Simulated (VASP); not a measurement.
# PtI4 (P-6) in VASP: single point with PBE

Aim: the single point of PtI4 with PBE.

Program: VASP 6.6.1. These are calculated values, not measurements. Logs are shortened: lines on timing, memory, paths and dates and some standing lists are left out, and cuts for length are marked.

**1. The cell of the first run**

The structure is hexagonal, space group P-6 (No. 174). Conventional cell: a = 5.513 Å, b = 5.513 Å, c = 8.355 Å, α = 90.00°, β = 90.00°, γ = 120.00°. Within 4.2 Å of Pt (site symmetry -6) lie 3 I at 3.18 Å. I (site symmetry m) has 6 I at 3.18 to 3.19 Å within 4.2 Å. Within 4.2 Å of I (site symmetry -6) lie 3 Pt at 3.18 Å.

The cell was generated, and may not be a known phase.

**2. Single point, PBE**

INCAR

```
  PREC = Accurate
  ENCUT = 500
  EDIFF = 1E-6
  ISMEAR = 0
  SIGMA = 0.15
  LREAL = False
  LASPH = True
  NELM = 120
  ALGO = Normal
  ISIF = 2
  LWAVE = False
  LCHARG = False
  GGA = PE
  NBANDS = 27
  GGA_COMPAT = False
```

KPOINTS

```
Automatic mesh
0
Gamma
  3 3 2
```

POSCAR

```
PtI4
1.0
    5.5132445413      0.0000000000      0.0000000000
   -2.7566222706      4.7746098300      0.0000000000
    0.0000000000      0.0000000000      8.3548043460
Pt I
1 4
Direct
    0.3333333333      0.6666666667      0.5000000000
    0.0005745827      0.3343348935      0.0000000000
    0.6656651065      0.6662396891      0.0000000000
    0.3337603109      0.9994254173      0.0000000000
    0.0000000000      0.0000000000      0.5000000000
```

Potentials or basis: VASP PAW PBE potentials, release 64 (Pt, I).

Started as:

```sh
$ cat potpaw_PBE.64/Pt/POTCAR potpaw_PBE.64/I/POTCAR > POTCAR
$ mpirun -np 1 vasp_std > vasp.out
```

OUTCAR:

```text
PREC = Accurate
   ENCUT = 500
   EDIFF = 1E-6
   ISMEAR = 0
   LREAL = False
   LASPH = True
   NELM = 120
   ISIF = 2
   GGA = PE

 ion  position               nearest neighbor table
   1  0.333  0.667  0.500-   5 3.18   5 3.18   5 3.18
   2  0.001  0.334  0.000-   4 3.18   3 3.18   3 3.18   4 3.18   3 3.19   4 3.19
   3  0.666  0.666  0.000-   4 3.18   2 3.18   4 3.18   2 3.18   2 3.19   4 3.19
   4  0.334  0.999  0.000-   2 3.18   3 3.18   3 3.18   2 3.18   2 3.19   3 3.19
   5  0.000  0.000  0.500-   1 3.18   1 3.18   1 3.18

  LATTYP: Found a hexagonal cell.
 ALAT       =     5.5132445413
 C/A-ratio  =     1.5154060886

  Lattice vectors:

 A1 = (   5.5132445413,   0.0000000000,   0.0000000000)
 A2 = (  -2.7566222706,   4.7746098300,   0.0000000000)
 A3 = (   0.0000000000,   0.0000000000,   8.3548043460)

Analysis of symmetry for initial positions (statically):
=====================================================================
 Subroutine PRICEL returns:
 Original cell was already a primitive cell.

 Routine SETGRP: Setting up the symmetry group for a
 hexagonal supercell.

 Subroutine GETGRP returns: Found  6 space group operations
 (whereof  6 operations were pure point group operations)
 out of a pool of 24 trial point group operations.

The static configuration has the point symmetry C_3h.

Analysis of symmetry for dynamics (positions and initial velocities):
=====================================================================
 Subroutine PRICEL returns:
 Original cell was already a primitive cell.

 Routine SETGRP: Setting up the symmetry group for a
 hexagonal supercell.

 Subroutine GETGRP returns: Found  6 space group operations
 (whereof  6 operations were pure point group operations)
 out of a pool of 24 trial point group operations.

The dynamic configuration has the point symmetry C_3h.

 Subroutine INISYM returns: Found  6 space group operations
 (whereof  6 operations are pure point group operations),
 and found     1 'primitive' translations

----------------------------------------------------------------------------------------

                                     Primitive cell

  volume of cell :     219.9285

[... 71 lines left out ...]
   LSORBIT =      F    spin-orbit coupling
   LASPH  =      T    aspherical Exc in radial PAW
   ENCUT  =  500.0 eV  36.75 Ry    6.06 a.u.  10.05 10.05 15.23*2*pi/ulx,y,z
   NELM   =    120;   NELMIN=  2; NELMDL= -5     # of ELM steps
   EDIFF  = 0.1E-05   stopping-criterion for ELM
   LREAL  =      F    real-space projection
   EDIFFG = 0.1E-04   stopping-criterion for IOM
   NSW    =      0    number of steps for IOM
   IBRION =     -1    ionic relax: 0-MD 1-quasi-New 2-CG
   NFREE  =      0    steps in history (QN), initial steepest desc. (CG)
   ISIF   =      2    stress and relaxation
   ISYM   =      2    0-nonsym 1-usesym 2-fastsym
   POTIM  = 0.5000    time-step for ionic-motion
   TEBEG  =    0.0;   TEEND  =   0.0 temperature during run
   PSTRESS=    0.0 pullay stress
   NELECT =      38.0000    total number of electrons
   NUPDOWN=      -1.0000    fix difference up-down
   EMIN   =  10.00;   EMAX   =-10.00  energy-range for DOS
   EFERMI =   0.00;   METHOD = LEGACY
   ISMEAR =     0;   SIGMA  =   0.15  broadening in eV -4-tet -1-fermi 0-gaus
   EFERMI_NEDOS =   21; number of points for ismear=-14 and -15
   IALGO  =     38    algorithm
   IMIX   =      4    mixing-type and parameters
     AMIX     =   0.40;   BMIX     =  1.00
     AMIX_MAG =   1.60;   BMIX_MAG =  1.00
  volume/ion in A,a.u.               =      43.99       296.83
  Fermi-wavevector in a.u.,A,eV,Ry     =   0.911820  1.723089 11.312086  0.831415
  Thomas-Fermi vector in A             =   2.036143
   LORBIT       =      0    0 simple, 1 ext, 2 COOP (PROOUT), +10 PAW based schemes
   GGA     = PE    functional components
   LHFCALC =     F    Hartree Fock is set to
   AEXX    =    0.0000 exact exchange contribution
   IVDW    =     0    specifies the selected vdW correction
   LEPSILON=     F    determine dielectric tensor
   LRPA    =     F    only Hartree local field effects (RPA)
 non-spin polarized calculation
 Gauss-broadening in eV      SIGMA  =   0.15
  energy-cutoff  :      500.00
  volume of cell :      219.93
 maximum number of plane-waves:      5598
   NGX = 21   NGY = 21   NGZ = 31

 number of electron      37.9999997 magnetization

 Free energy of the ion-electron system (eV)
  ---------------------------------------------------
  ext. energy  EPLUGINS =         0.00000000
  ---------------------------------------------------
  free energy    TOTEN  =        -8.13273427 eV

  energy without entropy =       -8.04896365  energy(sigma->0) =       -8.09084896

 E-fermi :   2.1309     XC(G=0):  -7.6477

 val. band max:        2.0792149423   @ k =   0.3333   0.3333   0.0000
 cond. band min:       2.1996428358   @ k =   0.0000   0.0000   0.0000
 fundamental gap:      0.1204278935
 Fermi energy:         2.1309455982

 k-point     1 :       0.0000    0.0000    0.0000
  band No.  band energies     occupation
      1     -12.5761      2.00000
      2      -9.8120      2.00000
      3      -9.4677      2.00000
      4      -9.4677      2.00000
      5      -2.4713      2.00000
      6      -2.4331      2.00000
[... 169 lines left out ...]
     26       8.3659      0.00000
     27       8.8375      0.00000

------------------------ aborting loop because EDIFF is reached ----------------------------------------

  FORCE on cell =-STRESS in cart. coord.  units (eV):
  Direction    XX          YY          ZZ          XY          YZ          ZX
  --------------------------------------------------------------------------------------
  -------------------------------------------------------------------------------------
  Total       -0.7544670     -0.7544670      0.1135853     -0.0000001     -0.0000000      0.0000000
  in kB       -5.4962868     -5.4962868      0.8274681     -0.0000004     -0.0000000      0.0000000
  external PRESSURE =      -3.3883685 kB  Pullay stress =       0.0000000 kB

 VOLUME and BASIS-vectors are now :
 -----------------------------------------------------------------------------
  energy-cutoff  :      500.00
  volume of cell :      219.93
      direct lattice vectors                 reciprocal lattice vectors
     5.513244541  0.000000000  0.000000000     0.181381398  0.104720599  0.000000000
    -2.756622271  4.774609830  0.000000000     0.000000000  0.209441197  0.000000000
     0.000000000  0.000000000  8.354804346     0.000000000  0.000000000  0.119691612

 POSITION                                       TOTAL-FORCE (eV/Angst)
 -----------------------------------------------------------------------------------
     -0.00000      3.18307      4.17740         0.000000      0.000000     -0.000000
     -0.91847      1.59632      0.00000        -0.007489     -0.039945     -0.000000
      1.83340      3.18103      0.00000         0.038338      0.013487      0.000000
     -0.91494      4.77187      0.00000        -0.030849      0.026458     -0.000000
      0.00000      0.00000      4.17740         0.000000      0.000000     -0.000000
 -----------------------------------------------------------------------------------
    total drift:                               -0.000000      0.000000     -0.000000

  FREE ENERGIE OF THE ION-ELECTRON SYSTEM (eV)
  ---------------------------------------------------
  free  energy   TOTEN  =        -8.1327342676 eV

  energy  without entropy=       -8.0489636474  energy(sigma->0) =       -8.09084896
```

OSZICAR:

```text
N       E                     dE             d eps       ncg     rms          rms(c)
DAV:   1     0.219848022735E+03    0.21985E+03   -0.14374E+04   324   0.111E+03
DAV:   2     0.993728095467E+01   -0.20991E+03   -0.20237E+03   418   0.183E+02
DAV:   3    -0.793038488583E+01   -0.17868E+02   -0.17517E+02   413   0.578E+01
DAV:   4    -0.835576471409E+01   -0.42538E+00   -0.42503E+00   448   0.987E+00
DAV:   5    -0.836009778833E+01   -0.43331E-02   -0.43326E-02   404   0.122E+00    0.120E+01
DAV:   6    -0.818539035314E+01    0.17471E+00   -0.14332E+00   372   0.326E+00    0.827E+00
DAV:   7    -0.822810864586E+01   -0.42718E-01   -0.81598E-01   339   0.455E+00    0.332E+00
DAV:   8    -0.813937542781E+01    0.88733E-01   -0.24565E-01   339   0.303E+00    0.790E-01
DAV:   9    -0.813350871336E+01    0.58667E-02   -0.66485E-02   367   0.821E-01    0.283E-01
DAV:  10    -0.813293782520E+01    0.57089E-03   -0.24667E-03   380   0.169E-01    0.139E-01
DAV:  11    -0.813279915801E+01    0.13867E-03   -0.25251E-04   394   0.700E-02    0.695E-02
DAV:  12    -0.813275061597E+01    0.48542E-04   -0.14842E-04   418   0.576E-02    0.203E-02
DAV:  13    -0.813273761784E+01    0.12998E-04   -0.52262E-05   396   0.326E-02    0.143E-02
DAV:  14    -0.813273376571E+01    0.38521E-05   -0.25299E-05   418   0.222E-02    0.613E-03
DAV:  15    -0.813273426759E+01   -0.50188E-06   -0.37386E-06   362   0.702E-03
   1 F= -.81327343E+01 E0= -.80908490E+01  d E =-.837706E-01
```

stdout:

```text
POSCAR found type information on POSCAR PtI
 POSCAR found :  2 types and       5 ions
 scaLAPACK will be used
 LDA part: xc-table for (Slater+PW92), standard interpolation
 POSCAR, INCAR and KPOINTS ok, starting setup
 FFT: planning ... GRIDC
 FFT: planning ... GRID_SOFT
 FFT: planning ... GRID
 WAVECAR not read
 entering main loop
```

Wall time 37 s (1 thread of Intel Xeon (Emerald Rapids), shared host); peak memory 0.31 GiB.

What came out:

```
Free energy            : -8.1327 eV
Pressure               : -0.3 GPa
Largest force          : 0.041 eV/Å
Band gap on the k mesh : zero (bands 19 and 20 overlap by 0.57 eV)
```

Forces in eV/Å, atoms in the order of the input:
```
Pt   0.000  0.000  0.000
I   -0.007 -0.040  0.000
I    0.038  0.013  0.000
I   -0.031  0.026  0.000
I    0.000  0.000  0.000
```

Stress tensor (GPa, compression positive):
```
-0.55  0.00  0.00
 0.00 -0.55  0.00
 0.00  0.00  0.08
```

Levels at points of the mesh, in eV from the Fermi level:
| k point | band 14 | band 15 | band 16 | band 17 | band 18 | band 19 | band 20 | band 21 | band 22 | band 23 |
| --- | --- | --- | --- | --- | --- | --- | --- | --- | --- | --- |
| (0.00, 0.00, 0.00) | -1.02 | -0.38 | -0.38 | -0.34 | 0.07 | 0.42 | 0.42 | 2.39 | 2.39 | 5.30 |
| (0.00, 0.00, 0.50) | -0.96 | -0.43 | -0.43 | -0.33 | 0.25 | 0.43 | 0.43 | 2.39 | 2.39 | 4.53 |

Caveat: the k points lie up to 0.44 Å⁻¹ apart, too coarse for converged energies and pressures of a metal; spin-orbit coupling is left out, which moves the levels of the heavy elements; this functional lacks dispersion, which binds layers or chains, so the pressure and a relaxed spacing across them are unreliable.

The gap in the log of VASP goes by the Fermi energy; the results here count the filled bands.